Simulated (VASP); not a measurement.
# 1T-ZrS2 monolayer and its bilayer, part 5 of 6

What are the lattice, gap and band positions of 1T-ZrS2 monolayer, and what does a second sheet change?

VASP 6.6.1, plane waves and PAW; the level of theory is named at each step.

So far. Step 12 (A rigid stacking): Energy at zero smearing: -44.57202 eV.

## Step 13: Relaxing the bilayer

Level of this step: PBE with D3(BJ); plane waves and PAW (Zr_sv, S) (VASP).

The lowest stacking relaxes at the monolayer's lattice.

INCAR

```
SYSTEM = ZrS2
PREC = Normal
ENCUT = 350
EDIFF = 1E-06
NELM = 120
ISMEAR = 0
SIGMA = 0.03
LREAL = .FALSE.
ALGO = Fast
GGA = PE
IVDW = 12
NBANDS = 30
LASPH = .TRUE.
LORBIT = 11
LWAVE = .FALSE.
LCHARG = .FALSE.
KPAR = 4
IBRION = 2
NSW = 50
ISIF = 2
EDIFFG = -0.015
POTIM = 0.4
MAXMIX = 40
IDIPOL = 3
LDIPOL = .TRUE.
DIPOL = 0.5 0.5 0.5
```

POSCAR

```
ZrS2
1.0
    3.6424902635      0.0000000000      0.0000000000
   -1.8212451317      3.1544891012      0.0000000000
    0.0000000000      0.0000000000     25.9492749216
Zr S
2 4
Direct
    0.0000000000      0.0000000000      0.3839151100
    0.0000000000      0.0000000000      0.6160848900
    0.3333333300      0.6666666700      0.3275621400
    0.6666666700      0.3333333300      0.4402680800
    0.3333333300      0.6666666700      0.5597319200
    0.6666666700      0.3333333300      0.6724378600
```

KPOINTS

```
Automatic mesh
0
Gamma
9 9 1
0 0 0
```

PAW data sets: Zr_sv and S (PBE family, release 64).

The run is started by

```console
$ mpirun -np 4 vasp_std
```

Log:

```text
[... set-up lines as in an earlier step ...]
 entering main loop
       N       E                     dE             d eps       ncg     rms          rms(c)
[... 5 cycles as in an earlier step ...]
RMM:   6    -0.427089332492E+02    0.43250E+01   -0.12186E+01   799   0.141E+01    0.110E+01
RMM:   7    -0.429518484097E+02   -0.24292E+00   -0.73389E+00   917   0.917E+00    0.492E+00
RMM:   8    -0.430226737832E+02   -0.70825E-01   -0.28641E+00   789   0.762E+00    0.305E+00
RMM:   9    -0.428093299236E+02    0.21334E+00   -0.88484E-01   846   0.478E+00    0.937E-01
RMM:  10    -0.428301823106E+02   -0.20852E-01   -0.26828E-01  1056   0.177E+00    0.850E-01
RMM:  11    -0.428354397238E+02   -0.52574E-02   -0.70536E-02  1108   0.840E-01    0.937E-01
RMM:  12    -0.428336059974E+02    0.18337E-02   -0.27233E-02  1067   0.525E-01    0.902E-01
RMM:  13    -0.428489004798E+02   -0.15294E-01   -0.37885E-02  1024   0.836E-01    0.170E+00
RMM:  14    -0.428657426202E+02   -0.16842E-01   -0.33641E-02  1042   0.716E-01    0.235E+00
RMM:  15    -0.428620343262E+02    0.37083E-02   -0.57118E-03  1036   0.338E-01    0.224E+00
RMM:  16    -0.428540356275E+02    0.79987E-02   -0.37668E-03   999   0.266E-01    0.201E+00
RMM:  17    -0.428838685361E+02   -0.29833E-01   -0.26409E-02  1211   0.777E-01    0.291E+00
RMM:  18    -0.428645896189E+02    0.19279E-01   -0.70948E-03  1004   0.461E-01    0.240E+00
RMM:  19    -0.428578263829E+02    0.67632E-02   -0.36283E-03   983   0.318E-01    0.217E+00
RMM:  20    -0.428290629162E+02    0.28763E-01   -0.20203E-01  1284   0.211E+00    0.350E-01
RMM:  21    -0.428291592957E+02   -0.96379E-04   -0.97782E-03  1022   0.588E-01    0.175E-01
RMM:  22    -0.428295066854E+02   -0.34739E-03   -0.20186E-03  1040   0.171E-01    0.146E-01
RMM:  23    -0.428297459850E+02   -0.23930E-03   -0.21055E-03  1015   0.204E-01    0.900E-02
RMM:  24    -0.428298406395E+02   -0.94655E-04   -0.12255E-03   903   0.177E-01    0.921E-02
RMM:  25    -0.428298730619E+02   -0.32422E-04   -0.20332E-04   925   0.825E-02    0.414E-02
RMM:  26    -0.428299257756E+02   -0.52714E-04   -0.13975E-04  1012   0.388E-02    0.186E-02
RMM:  27    -0.428299710024E+02   -0.45227E-04   -0.71307E-05   999   0.448E-02    0.544E-02
RMM:  28    -0.428299571279E+02    0.13875E-04   -0.68247E-05   944   0.392E-02    0.152E-02
RMM:  29    -0.428299672790E+02   -0.10151E-04   -0.11663E-04  1009   0.432E-02    0.279E-02
RMM:  30    -0.428299691863E+02   -0.19072E-05   -0.15177E-05   843   0.186E-02    0.241E-02
RMM:  31    -0.428299760301E+02   -0.68439E-05   -0.64639E-06   693   0.963E-03    0.249E-02
RMM:  32    -0.428299776936E+02   -0.16635E-05   -0.17357E-05   954   0.215E-02    0.480E-03
RMM:  33    -0.428299790469E+02   -0.13533E-05   -0.32905E-06   559   0.968E-03    0.407E-03
RMM:  34    -0.428299802704E+02   -0.12235E-05   -0.11989E-06   497   0.522E-03    0.179E-03
RMM:  35    -0.428299808944E+02   -0.62400E-06   -0.52079E-07   356   0.341E-03
   1 F= -.44581809E+02 E0= -.44581809E+02  d E =-.445818E+02
 curvature:   0.00 expect dE= 0.000E+00 dE for cont linesearch  0.000E+00
 trial: gam= 0.00000 g(F)=  0.367E-03 g(S)=  0.000E+00 ort = 0.000E+00 (trialstep = 0.100E+01)
 search vector abs. value=  0.367E-03
 bond charge predicted
       N       E                     dE             d eps       ncg     rms          rms(c)
DAV:   1    -0.428298453702E+02    0.13490E-03   -0.35476E-02   810   0.128E+00    0.719E-02
RMM:   2    -0.428306298983E+02   -0.78453E-03   -0.48716E-03   859   0.374E-01    0.329E-01
RMM:   3    -0.428299278386E+02    0.70206E-03   -0.16195E-03   723   0.252E-01    0.628E-02
RMM:   4    -0.428299533470E+02   -0.25508E-04   -0.11633E-03   804   0.128E-01    0.309E-02
RMM:   5    -0.428299420528E+02    0.11294E-04   -0.13819E-04  1016   0.541E-02    0.408E-02
RMM:   6    -0.428299071546E+02    0.34898E-04   -0.85937E-05   812   0.538E-02    0.421E-02
RMM:   7    -0.428299235757E+02   -0.16421E-04   -0.15029E-05   890   0.191E-02    0.248E-02
RMM:   8    -0.428299397409E+02   -0.16165E-04   -0.21184E-05   862   0.278E-02    0.831E-03
RMM:   9    -0.428299427625E+02   -0.30216E-05   -0.47136E-06   625   0.117E-02    0.106E-02
RMM:  10    -0.428299435809E+02   -0.81838E-06   -0.85707E-07   466   0.569E-03
   2 F= -.44582141E+02 E0= -.44582141E+02  d E =-.332255E-03
[...]
WARNING in EDDRMM: call to ZHEGV failed, returncode =   6  3     10
[... from here on, the cycles between the ionic steps are left out ...]
   3 F= -.44582753E+02 E0= -.44582753E+02  d E =-.944522E-03
   4 F= -.44582842E+02 E0= -.44582842E+02  d E =-.103315E-02
   5 F= -.44583040E+02 E0= -.44583040E+02  d E =-.197598E-03
   6 F= -.44583598E+02 E0= -.44583598E+02  d E =-.755736E-03
   7 F= -.44584502E+02 E0= -.44584502E+02  d E =-.165970E-02
   8 F= -.44585475E+02 E0= -.44585475E+02  d E =-.263264E-02
[...]
WARNING in EDDRMM: call to ZHEGV failed, returncode =   6  3     12
   9 F= -.44585958E+02 E0= -.44585958E+02  d E =-.483162E-03
  10 F= -.44587371E+02 E0= -.44587371E+02  d E =-.189647E-02
  11 F= -.44589957E+02 E0= -.44589957E+02  d E =-.448252E-02
  12 F= -.44594110E+02 E0= -.44594110E+02  d E =-.863547E-02
[...]
WARNING in EDDRMM: call to ZHEGV failed, returncode =   8  4     18
  13 F= -.44597608E+02 E0= -.44597608E+02  d E =-.121335E-01
  14 F= -.44597588E+02 E0= -.44597588E+02  d E =-.121137E-01
  15 F= -.44597606E+02 E0= -.44597606E+02  d E =-.121312E-01
[...]
WARNING in EDDRMM: call to ZHEGV failed, returncode =   6  3     19
  16 F= -.44598080E+02 E0= -.44598080E+02  d E =-.474379E-03
  17 F= -.44598078E+02 E0= -.44598078E+02  d E =-.472539E-03
  18 F= -.44598080E+02 E0= -.44598080E+02  d E =-.474468E-03
  19 F= -.44598080E+02 E0= -.44598080E+02  d E =-.473949E-03
 curvature: -10.25 expect dE=-0.117E-02 dE for cont linesearch -0.761E-05
 ZBRENT: accuracy reached
 trial: gam= 0.17033 g(F)=  0.114E-03 g(S)=  0.000E+00 ort =-0.759E-04 (trialstep = 0.204E+01)
 search vector abs. value=  0.313E-03
 bond charge predicted
       N       E                     dE             d eps       ncg     rms          rms(c)
DAV:   1    -0.427905548967E+02    0.10652E-02   -0.13306E-01   720   0.250E+00    0.140E-01
RMM:   2    -0.427908484331E+02   -0.29354E-03   -0.44204E-03   753   0.418E-01    0.101E-01
RMM:   3    -0.427908860103E+02   -0.37577E-04   -0.48974E-04   893   0.132E-01    0.154E-01
RMM:   4    -0.427908899228E+02   -0.39125E-05   -0.84277E-05   965   0.506E-02    0.188E-01
RMM:   5    -0.427908827796E+02    0.71432E-05   -0.33034E-05  1016   0.263E-02    0.935E-02
RMM:   6    -0.427908777917E+02    0.49879E-05   -0.14701E-05   925   0.167E-02    0.118E-02
WARNING in EDDRMM: call to ZHEGV failed, returncode =   6  3     16
RMM:   7    -0.427908832701E+02   -0.54784E-05   -0.58242E-06   749   0.982E-03    0.125E-02
RMM:   8    -0.427908844433E+02   -0.11732E-05   -0.77388E-06   797   0.906E-03    0.760E-03
RMM:   9    -0.427908911033E+02   -0.66599E-05   -0.18669E-06   545   0.620E-03    0.331E-03
RMM:  10    -0.427908935698E+02   -0.24665E-05   -0.28764E-06   579   0.548E-03    0.767E-03
RMM:  11    -0.427908939322E+02   -0.36240E-06   -0.36397E-07   366   0.360E-03
  20 F= -.44598150E+02 E0= -.44598150E+02  d E =-.697304E-04
 trial-energy change:   -0.000070  1 .order   -0.000067   -0.000207    0.000073
 step:   1.5035(harm=  1.5035)  dis= 0.00271  next Energy=   -44.598156 (dE=-0.763E-04)
 reached required accuracy - stopping structural energy minimisation
```

It took 3.9 min on 4 MPI ranks of AMD EPYC 7R43, shared host; peak memory 0.87 GiB; 15 min of CPU time.

Parts of OUTCAR (step 13):

```text
   NELECT =      48.0000    total number of electrons

 Edisp (eV)   -1.80646

 E-fermi :  -1.1311

 k-point     1 :       0.0000    0.0000    0.0000
  band No.  band energies     occupation
    ...
     20      -1.7121      2.00000
     21      -1.4785      2.00000
     22      -1.4785      2.00000
     23      -1.3799      2.00000
     24      -1.3799      2.00000
     25       0.2654      0.00000
     26       0.2654      0.00000
     27       0.2908      0.00000
     28       0.2908      0.00000
     29       1.0884      0.00000
    ...

 Edisp (eV)   -1.80726

  Total      -0.24755    -0.24755    -0.23675    -0.00000     0.00000     0.00000
  in kB      -1.33019    -1.33019    -1.27217    -0.00000     0.00000     0.00000
  external pressure =       -1.31 kB  Pullay stress =        0.00 kB

 POSITION                                       TOTAL-FORCE (eV/Angst)
 -----------------------------------------------------------------------------------
      3.64249      0.00000     10.10701         0.000000      0.000000     -0.012061
      3.64249      0.00000     15.84226         0.000000     -0.000000      0.012061
     -0.00000      2.10299      8.64395         0.000000     -0.000000      0.007061
      1.82125      1.05150     11.56563         0.000000      0.000000      0.002544
     -0.00000      2.10299     14.38365        -0.000000      0.000000     -0.002544
      1.82125      1.05150     17.30532        -0.000000      0.000000     -0.007061
 -----------------------------------------------------------------------------------
    total drift:                                0.000000      0.000000      0.000000

  FREE ENERGIE OF THE ION-ELECTRON SYSTEM (eV)
  ---------------------------------------------------
  free  energy   TOTEN  =       -44.5981495539 eV

  energy  without entropy=      -44.5981495539  energy(sigma->0) =      -44.59814955

 vacuum level on the upper side and lower side of the slab         4.759         4.759

[... 10 parts as in an earlier step ...]

[... 9 further parts left out ...]
```

Step by step:

```
step  energy less that of the first step (eV)  largest force (eV/Å)
   1                                   0.0000                0.0493
   2                                  -0.0003                0.0451
   3                                  -0.0009                0.0733
   4                                  -0.0010                0.0977
   5                                  -0.0012                0.0971
   6                                  -0.0018                0.0930
   7                                  -0.0027                0.0899
   8                                  -0.0037                0.1041
   9                                  -0.0041                0.1014
  10                                  -0.0056                0.0926
  11                                  -0.0081                0.0742
  12                                  -0.0123                0.0380
  13                                  -0.0158                0.0684
  14                                  -0.0158                0.0635
  15                                  -0.0158                0.0662
  16                                  -0.0163                0.0287
  17                                  -0.0163                0.0317
  18                                  -0.0163                0.0293
  19                                  -0.0163                0.0319
  20                                  -0.0163                0.0121
```

The atoms that moved most (Å):

```
atom     dx     dy      dz  length
 Zr1  0.000  0.000   0.145   0.145
 Zr2  0.000  0.000  -0.145   0.145
  S6  0.000  0.000  -0.144   0.144
  S3  0.000  0.000   0.144   0.144
  S4  0.000  0.000   0.141   0.141
  S5  0.000  0.000  -0.141   0.141
```

Final coordinates:

```xyz
6
Lattice="3.6425 0.0000 0.0000 -1.8212 3.1545 0.0000 0.0000 0.0000 25.9493" Properties=species:S:1:pos:R:3
Zr    0.0000    0.0000   10.1070
Zr    0.0000    0.0000   15.8423
S     0.0000    2.1030    8.6440
S     1.8212    1.0515   11.5656
S     0.0000    2.1030   14.3836
S     1.8212    1.0515   17.3053
```

Numbers from this step:

```yaml
electronic_cycles: 199
free_energy_toten: -44.60 eV
fermi_energy: -1.131 eV
dipole_moment: 0, 0, 0 e·Å
gap_on_the_k_mesh: 1.034 eV
least_direct_gap_on_the_k_mesh: 1.645 eV
```

The run ended after 20 ionic steps, 0.016 eV below its first step, once the forces on the free atoms met EDIFFG = -0.015.

(Continued in part 6 of 6.)

[Lines on the potential files, build, host, timing and source positions are cut from VASP's logs without a mark.]

[Logs are printed without paths, hosts, clocks, repeated set-up lines and the standing remarks that a program may print on its own settings, such as how far it seeks lower states.]

[Hosts, paths, dates, database ids (printed as entryN), source tags and the programs' standing remarks are cut or masked in the printed files.]

[Runs that stopped without an error message from VASP are left out.]

[In band tables of VASP the shares of atoms and orbitals are scaled to a sum of 1 inside the atoms' spheres.]
